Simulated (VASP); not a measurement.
Input for VASP

### INCAR
```
SYSTEM = AlN
PREC = Accurate; ENCUT = 400; LREAL = .FALSE.
LASPH = .TRUE.
EDIFF = 1E-6; NELM = 100; ALGO = Normal
ISMEAR = -1; SIGMA = 0.1
GGA = PE
ISIF = 2
LWAVE = .FALSE.; LCHARG = .FALSE.
```

**POSCAR**
```
AlN
1
    3.1485180000     0.0000000000     0.0000000000
   -1.5742590000     2.7266960000     0.0000000000
    0.0000000000     0.0000000000    15.4496430000
Al N
6 6
Direct
 -0.0278870000  -0.0249940000  -0.0012840000
 -0.0000630000  -0.0025210000   0.4988660000
  0.6528610000   0.3198940000   0.8253740000
  0.3408150000   0.7155380000   0.3292950000
  0.6446270000   0.3383700000   0.1718990000
  0.3732510000   0.6949510000   0.6677170000
  0.0079050000  -0.0431960000   0.8723710000
  0.0075780000  -0.0208460000   0.3727720000
  0.6800740000   0.3201820000   0.7125360000
  0.3574690000   0.6662710000   0.2060800000
  0.6373950000   0.3602060000   0.0458970000
  0.3259750000   0.6761450000   0.5458760000
```

**KPOINTS**
```
Automatic mesh
0
Gamma
7 7 2
0 0 0
```

POTCAR, in this order: Al N (PBE.64 set). Program: vasp_std.

Task: Write an equivalent input for the unnamed code.

Result: One equivalent input (not run):
Unnamed-code input:
```yaml
crystal:
  lattice:
    - [3.1485180, 0.0000000, 0.0000000]
    - [-1.5742590, 2.7266960, 0.0000000]
    - [0.0000000, 0.0000000, 15.4496430]
  atoms:
    - { symbol: Al, position: [-0.0278870, -0.0249940, -0.0012840] }
    - { symbol: Al, position: [-0.0000630, -0.0025210, 0.4988660] }
    - { symbol: Al, position: [0.6528610, 0.3198940, 0.8253740] }
    - { symbol: Al, position: [0.3408150, 0.7155380, 0.3292950] }
    - { symbol: Al, position: [0.6446270, 0.3383700, 0.1718990] }
    - { symbol: Al, position: [0.3732510, 0.6949510, 0.6677170] }
    - { symbol: N, position: [0.0079050, -0.0431960, 0.8723710] }
    - { symbol: N, position: [0.0075780, -0.0208460, 0.3727720] }
    - { symbol: N, position: [0.6800740, 0.3201820, 0.7125360] }
    - { symbol: N, position: [0.3574690, 0.6662710, 0.2060800] }
    - { symbol: N, position: [0.6373950, 0.3602060, 0.0458970] }
    - { symbol: N, position: [0.3259750, 0.6761450, 0.5458760] }
kpoints:
  mp_grid: { grid: [7, 7, 2] }
hamiltonian:
  xc: pbe
  pseudopotentials: { kind: paw }
scf:
  occupations: { method: fermi_dirac, width: 0.1 }
  max_iter: 100
output: { forces: true, stress: true, eigenvalues: true }
```
The two are equivalent in intent, not identical: each code has its own PAW files, so the cut-off isn't converted (ENCUT is set for VASP's; basis.ecutwfc is left out, and the unnamed code then takes the one that its files recommend); the unnamed code stops its SCF on the density residual and VASP on the energy change (EDIFF).

The structure was generated: AlN was put into an ordered model structure, which need not be its known phase. The cell was not relaxed at this level.
